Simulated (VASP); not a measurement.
All values below come from PBE GGA, VASP's PBE PAW potentials (set 64) (plane waves; VASP).

VASP ran on this input.

INCAR:
```
SYSTEM = Al31As32Si
PREC = Normal
ENCUT = 400
EDIFF = 1E-5
NELM = 100
ALGO = Fast
LREAL = Auto
LASPH = .TRUE.
ISMEAR = 0
SIGMA = 0.05
GGA = PE
LMAXMIX = 4
LWAVE = .TRUE.
LCHARG = .FALSE.
NELMIN = 4
ISYM = 0
NELECT = 258.0
IBRION = 2
ISIF = 2
NSW = 60
EDIFFG = -0.03
```

### POSCAR
```
Al31As32Si
1.0
 11.4648462108   0.0000000000   0.0000000000
  0.0000000000  11.4648462108   0.0000000000
  0.0000000000   0.0000000000  11.4648462108
Al As Si
31 32 1
Cartesian
  5.7324231054   0.0000000000   0.0000000000
  8.5986346581   2.8662115527   0.0000000000
  8.5986346581   0.0000000000   2.8662115527
  0.0000000000   0.0000000000   0.0000000000
  2.8662115527   2.8662115527   0.0000000000
  5.7324231054   5.7324231054   0.0000000000
  8.5986346581   8.5986346581   0.0000000000
  2.8662115527   0.0000000000   2.8662115527
  5.7324231054   2.8662115527   2.8662115527
  8.5986346581   5.7324231054   2.8662115527
  5.7324231054   0.0000000000   5.7324231054
  8.5986346581   2.8662115527   5.7324231054
  8.5986346581   0.0000000000   8.5986346581
  0.0000000000   5.7324231054   0.0000000000
  2.8662115527   8.5986346581   0.0000000000
  0.0000000000   2.8662115527   2.8662115527
  2.8662115527   5.7324231054   2.8662115527
  5.7324231054   8.5986346581   2.8662115527
  0.0000000000   0.0000000000   5.7324231054
  2.8662115527   2.8662115527   5.7324231054
  8.5986346581   8.5986346581   5.7324231054
  2.8662115527   0.0000000000   8.5986346581
  5.7324231054   2.8662115527   8.5986346581
  8.5986346581   5.7324231054   8.5986346581
  0.0000000000   8.5986346581   2.8662115527
  0.0000000000   5.7324231054   5.7324231054
  2.8662115527   8.5986346581   5.7324231054
  0.0000000000   2.8662115527   8.5986346581
  2.8662115527   5.7324231054   8.5986346581
  5.7324231054   8.5986346581   8.5986346581
  0.0000000000   8.5986346581   8.5986346581
  7.1655288817   1.4331057763   1.4331057763
 10.0317404344   4.2993173290   1.4331057763
 10.0317404344   1.4331057763   4.2993173290
  1.4331057763   1.4331057763   1.4331057763
  4.2993173290   4.2993173290   1.4331057763
  7.1655288817   7.1655288817   1.4331057763
 10.0317404344  10.0317404344   1.4331057763
  4.2993173290   1.4331057763   4.2993173290
  7.1702523984   4.3466442142   4.3395589392
 10.0317404344   7.1655288817   4.2993173290
  7.1655288817   1.4331057763   7.1655288817
 10.0317404344   4.2993173290   7.1655288817
 10.0317404344   1.4331057763  10.0317404344
  1.4331057763   7.1655288817   1.4331057763
  4.2993173290  10.0317404344   1.4331057763
  1.4331057763   4.2993173290   4.2993173290
  4.3100254954   7.1848586125   4.3033988143
  7.1655288817  10.0317404344   4.2993173290
  1.4331057763   1.4331057763   7.1655288817
  4.3116076442   4.3467588627   7.1823019518
  7.1414297750   7.1240490682   7.1831388855
 10.0317404344  10.0317404344   7.1655288817
  4.2993173290   1.4331057763  10.0317404344
  7.1655288817   4.2993173290  10.0317404344
 10.0317404344   7.1655288817  10.0317404344
  1.4331057763  10.0317404344   4.2993173290
  1.4331057763   7.1655288817   7.1655288817
  4.2993173290  10.0317404344   7.1655288817
  1.4331057763   4.2993173290  10.0317404344
  4.2993173290   7.1655288817  10.0317404344
  7.1655288817  10.0317404344  10.0317404344
  1.4331057763  10.0317404344  10.0317404344
  5.7270460925   5.7045176697   5.7714838364
```

### KPOINTS
```
Automatic mesh
0
Gamma
1 1 1
0 0 0
```

POTCAR, in this order: Al As Si (PBE.64 set). Program: vasp_gam.

Output of the run:

**OSZICAR**
```
       N       E                     dE             d eps       ncg     rms          rms(c)
DAV:   1     0.134115840455E+04    0.13412E+04   -0.92646E+04   324   0.111E+03
DAV:   2    -0.138503141699E+03   -0.14797E+04   -0.14080E+04   438   0.198E+02
DAV:   3    -0.294592443248E+03   -0.15609E+03   -0.15403E+03   392   0.658E+01
DAV:   4    -0.299213244225E+03   -0.46208E+01   -0.46060E+01   376   0.126E+01
DAV:   5    -0.299314813720E+03   -0.10157E+00   -0.10129E+00   432   0.203E+00    0.184E+01
RMM:   6    -0.292362982420E+03    0.69518E+01   -0.11423E+01   324   0.456E+00    0.107E+01
RMM:   7    -0.291605079534E+03    0.75790E+00   -0.13614E+01   324   0.500E+00    0.344E+00
RMM:   8    -0.291533425779E+03    0.71654E-01   -0.16985E+00   324   0.231E+00    0.180E+00
RMM:   9    -0.291544398425E+03   -0.10973E-01   -0.28290E-01   330   0.975E-01    0.133E+00
RMM:  10    -0.291455153628E+03    0.89245E-01   -0.21999E-01   324   0.646E-01    0.307E-01
RMM:  11    -0.291463130648E+03   -0.79770E-02   -0.42546E-02   332   0.320E-01    0.334E-01
RMM:  12    -0.291458853921E+03    0.42767E-02   -0.38960E-03   324   0.130E-01    0.116E-01
RMM:  13    -0.291458702897E+03    0.15102E-03   -0.67744E-03   325   0.120E-01    0.775E-02
RMM:  14    -0.291458490431E+03    0.21247E-03   -0.72279E-04   326   0.517E-02    0.246E-02
RMM:  15    -0.291458482010E+03    0.84215E-05   -0.99315E-05   327   0.201E-02
   1 F= -.29145848E+03 E0= -.29142534E+03  d E =-.291458E+03
       N       E                     dE             d eps       ncg     rms          rms(c)
DAV:   1    -0.291494284104E+03   -0.35794E-01   -0.12812E+00   360   0.200E+00    0.406E-01
RMM:   2    -0.291500430613E+03   -0.61465E-02   -0.89495E-02   324   0.504E-01    0.134E-01
RMM:   3    -0.291501340590E+03   -0.90998E-03   -0.14091E-02   333   0.215E-01    0.913E-02
RMM:   4    -0.291501447285E+03   -0.10669E-03   -0.25235E-03   336   0.931E-02    0.615E-02
RMM:   5    -0.291501458713E+03   -0.11428E-04   -0.59058E-04   330   0.485E-02    0.245E-02
RMM:   6    -0.291501478725E+03   -0.20012E-04   -0.17597E-04   332   0.259E-02    0.863E-03
RMM:   7    -0.291501480583E+03   -0.18581E-05   -0.35556E-05   227   0.118E-02
   2 F= -.29150148E+03 E0= -.29146951E+03  d E =-.429986E-01
       N       E                     dE             d eps       ncg     rms          rms(c)
DAV:   1    -0.291505507461E+03   -0.40287E-02   -0.36564E-01   352   0.107E+00    0.218E-01
RMM:   2    -0.291507221794E+03   -0.17143E-02   -0.25512E-02   324   0.270E-01    0.729E-02
RMM:   3    -0.291507475006E+03   -0.25321E-03   -0.40029E-03   333   0.116E-01    0.490E-02
RMM:   4    -0.291507504515E+03   -0.29509E-04   -0.72918E-04   339   0.501E-02    0.335E-02
RMM:   5    -0.291507506297E+03   -0.17815E-05   -0.16684E-04   322   0.261E-02    0.130E-02
RMM:   6    -0.291507512127E+03   -0.58307E-05   -0.49626E-05   255   0.140E-02
   3 F= -.29150751E+03 E0= -.29147629E+03  d E =-.490301E-01
       N       E                     dE             d eps       ncg     rms          rms(c)
DAV:   1    -0.291512614481E+03   -0.51082E-02   -0.17599E-01   344   0.753E-01    0.200E-01
RMM:   2    -0.291513198113E+03   -0.58363E-03   -0.13741E-02   324   0.192E-01    0.594E-02
RMM:   3    -0.291513270460E+03   -0.72347E-04   -0.19827E-03   330   0.821E-02    0.377E-02
RMM:   4    -0.291513272415E+03   -0.19549E-05   -0.37900E-04   331   0.364E-02    0.246E-02
RMM:   5    -0.291513275093E+03   -0.26776E-05   -0.98995E-05   318   0.192E-02
   4 F= -.29151328E+03 E0= -.29148422E+03  d E =-.576297E-02
       N       E                     dE             d eps       ncg     rms          rms(c)
DAV:   1    -0.291514335602E+03   -0.10632E-02   -0.29965E-01   344   0.984E-01    0.253E-01
RMM:   2    -0.291515363052E+03   -0.10274E-02   -0.23288E-02   324   0.251E-01    0.738E-02
RMM:   3    -0.291515537330E+03   -0.17428E-03   -0.34231E-03   332   0.108E-01    0.482E-02
RMM:   4    -0.291515546777E+03   -0.94474E-05   -0.63708E-04   333   0.477E-02    0.319E-02
RMM:   5    -0.291515551685E+03   -0.49080E-05   -0.16423E-04   328   0.253E-02    0.120E-02
RMM:   6    -0.291515557687E+03   -0.60022E-05   -0.42706E-05   234   0.131E-02
   5 F= -.29151556E+03 E0= -.29148960E+03  d E =-.804556E-02
       N       E                     dE             d eps       ncg     rms          rms(c)
DAV:   1    -0.291515603283E+03   -0.51598E-04   -0.64711E-03   360   0.144E-01    0.372E-02
RMM:   2    -0.291515618847E+03   -0.15563E-04   -0.47117E-04   324   0.357E-02    0.113E-02
RMM:   3    -0.291515621180E+03   -0.23338E-05   -0.65660E-05   256   0.150E-02    0.671E-03
RMM:   4    -0.291515620684E+03    0.49628E-06   -0.12077E-05   193   0.635E-03
   6 F= -.29151562E+03 E0= -.29148921E+03  d E =-.810856E-02
       N       E                     dE             d eps       ncg     rms          rms(c)
DAV:   1    -0.291517650654E+03   -0.20295E-02   -0.10213E-01   344   0.590E-01    0.157E-01
RMM:   2    -0.291517948053E+03   -0.29740E-03   -0.83399E-03   324   0.150E-01    0.473E-02
RMM:   3    -0.291518003187E+03   -0.55134E-04   -0.12500E-03   331   0.650E-02    0.288E-02
RMM:   4    -0.291518006976E+03   -0.37890E-05   -0.23182E-04   331   0.288E-02    0.194E-02
RMM:   5    -0.291518009062E+03   -0.20859E-05   -0.56584E-05   257   0.151E-02
   7 F= -.29151801E+03 E0= -.29149362E+03  d E =-.238838E-02
       N       E                     dE             d eps       ncg     rms          rms(c)
DAV:   1    -0.291518263922E+03   -0.25695E-03   -0.34173E-02   344   0.342E-01    0.894E-02
RMM:   2    -0.291518375948E+03   -0.11203E-03   -0.28227E-03   324   0.877E-02    0.272E-02
RMM:   3    -0.291518400111E+03   -0.24163E-04   -0.44413E-04   332   0.387E-02    0.173E-02
RMM:   4    -0.291518402902E+03   -0.27915E-05   -0.79929E-05   290   0.171E-02
   8 F= -.29151840E+03 E0= -.29149522E+03  d E =-.278222E-02
```

OUTCAR:
```
------------------------ aborting loop because EDIFF is reached ----------------------------------------
  FORCE on cell =-STRESS in cart. coord.  units (eV):
  Direction    XX          YY          ZZ          XY          YZ          ZX
  --------------------------------------------------------------------------------------
  Total       14.4179959     14.3919493     14.3970986      0.1096701     -0.1757952     -0.1465755
  in kB       15.3288925     15.3012004     15.3066750      0.1165988     -0.1869016     -0.1558358
  external PRESSURE =      15.3122560 kB  Pullay stress =       0.0000000 kB
  volume of cell :     1506.97
      direct lattice vectors                 reciprocal lattice vectors
    11.464846211  0.000000000  0.000000000     0.087223150  0.000000000  0.000000000
     0.000000000 11.464846211  0.000000000     0.000000000  0.087223150  0.000000000
     0.000000000  0.000000000 11.464846211     0.000000000  0.000000000  0.087223150
  FREE ENERGIE OF THE ION-ELECTRON SYSTEM (eV)
  ---------------------------------------------------
  free  energy   TOTEN  =      -291.5184029020 eV

  energy  without entropy=     -291.4720357608  energy(sigma->0) =     -291.49521933

 reached required accuracy - stopping structural energy minimisation
```
(Selected blocks of OUTCAR.)

### CONTCAR
```
Al31As32Si
   1.00000000000000
    11.4648462107999993    0.0000000000000000    0.0000000000000000
     0.0000000000000000   11.4648462107999993    0.0000000000000000
     0.0000000000000000    0.0000000000000000   11.4648462107999993
  Al              As              Si
    31    32     1
Direct
     0.4998943699192013    0.9999511874391376    0.0000926410918767
     0.7502679987157846    0.2498188196895860    0.0012871794051171
     0.7502090225159971    0.0008701215162562    0.2499546289299598
     0.9999185926995697    0.9999122159888685    0.9999844622332557
     0.2501721057026507    0.2501011209514202    0.9991672375684980
     0.4999282164118777    0.4999401370481178    0.0002328892566398
     0.7502362598670420    0.7502311924631297    0.9990221836814669
     0.2501248892077214    0.9990789734686195    0.2500344804847148
     0.5008363634372103    0.2505873921429752    0.2504929216295081
     0.7502102145904953    0.4995502835526904    0.2502910939372492
     0.4999506073682558    0.0000256104215717    0.4999460139425702
     0.7502645127248733    0.2502136182211054    0.4996558847933334
     0.7502312979814788    0.9988381706521943    0.7501251832895286
     0.9997439389359597    0.4998668849490387    0.0001390848768782
     0.2498390171770995    0.7503323346616427    0.0012416896168030
     0.9989612065126335    0.2501061566981982    0.2499908879163465
     0.2502461915398741    0.5006703121707660    0.2501060821156870
     0.4994599493061622    0.7502635585304909    0.2501140527453163
     0.9997292215847915    0.9998147493362268    0.5001169384169846
     0.2501087476859090    0.2501488806025968    0.5007932023659772
     0.7497970741265703    0.7497339029505998    0.5007750974920691
     0.2499491314539098    0.0009421459756863    0.7501457593761788
     0.4994769022203692    0.2499490656167159    0.7504337712603739
     0.7503201138992679    0.5000718848061846    0.7503303166407900
     0.0008935086344297    0.7502298143494152    0.2499364489321175
     0.0000093468088711    0.4999851961445388    0.4999175849494442
     0.2500897458077883    0.7504137645262036    0.4995287278428373
     0.0010445506955743    0.2498865219022241    0.7501635992822766
     0.2496848451250270    0.4997535093654625    0.7506280906770043
     0.5002575290318506    0.7502332654446346    0.7502430663635460
     0.9987641443698939    0.7503793214271237    0.7501522634465179
     0.6248743503764489    0.1254724617732351    0.1256488652308147
     0.8745954534014517    0.3750405394426992    0.1254949475217582
     0.8745981223134276    0.1254402818272349    0.3750621954828913
     0.1251247305254381    0.1251393237833188    0.1251728235987928
     0.3750758385154327    0.3749200728507578    0.1253623016353864
     0.6251224727995511    0.6251303467622363    0.1251666112126427
     0.8749319642442399    0.8749581401892057    0.1251193135882419
     0.3750645386045328    0.1253908651804077    0.3750664721375148
     0.6252138993856022    0.3755513419703140    0.3753787659928772
     0.8749469835805949    0.6252062861544986    0.3751758762980008
     0.6251015261796776    0.1251587784016896    0.6251715252783391
     0.8751829637683740    0.3748544829106376    0.6251456240381176
     0.8749041911882954    0.1251225928132556    0.8749275287765029
     0.1253058717358837    0.6249818336511553    0.1254192354738106
     0.3750001092683076    0.8747702394432738    0.1254677579698389
     0.1252790686925951    0.3749508986164018    0.3750321598474126
     0.3750268044527854    0.6254898001384503    0.3749136182564396
     0.6251834925777189    0.8748964704763676    0.3751492718030771
     0.1253637383381511    0.1252977454182026    0.6248967090749016
     0.3744605503653386    0.3748931724059459    0.6259386380106413
     0.6250384762481216    0.6249637099433936    0.6254837874661470
     0.8743607091445407    0.8744596254446385    0.6248471515736905
     0.3750558950101562    0.1253321924253146    0.8746758068345243
     0.6250744125678329    0.3747872515850112    0.8752459825851446
     0.8746955513406275    0.6249333515666881    0.8746983839129748
     0.1253809114740409    0.8748045957146520    0.3749995126695388
     0.1249986361504150    0.6252778935802629    0.6250862141486481
     0.3749455370434603    0.8750808447147719    0.6251270024411618
     0.1252108512344396    0.3750051593524322    0.8748675492088508
     0.3749340426330477    0.6251958358412518    0.8753018490268449
     0.6249281159942514    0.8747614126173278    0.8746753092540276
     0.1251084888954276    0.8749320085179535    0.8749443688008431
     0.4991390858916478    0.4998003314735869    0.5005653762887365
```

The cell is charged, with a uniform compensating background. The supercell is sampled at Γ alone, which is coarse: total energies, pressure and levels can be off, energies of defects by several tenths of an eV.

The cell is a supercell with a defect, built from AlAs (zinc blende): Si_Al, charge -1. The run is not spin-polarised, so no state with unpaired spins was tried. The two electrons above the filled valence band are spread by the smearing over four close levels (occupations 1.61, 0.18, 0.12 and 0.09), so this is not a cleanly filled defect level. Si stays close to the Al site; the broken-bond DX geometry, in which Si moves far off the site and binds the extra electron, was not tried and may lie lower.
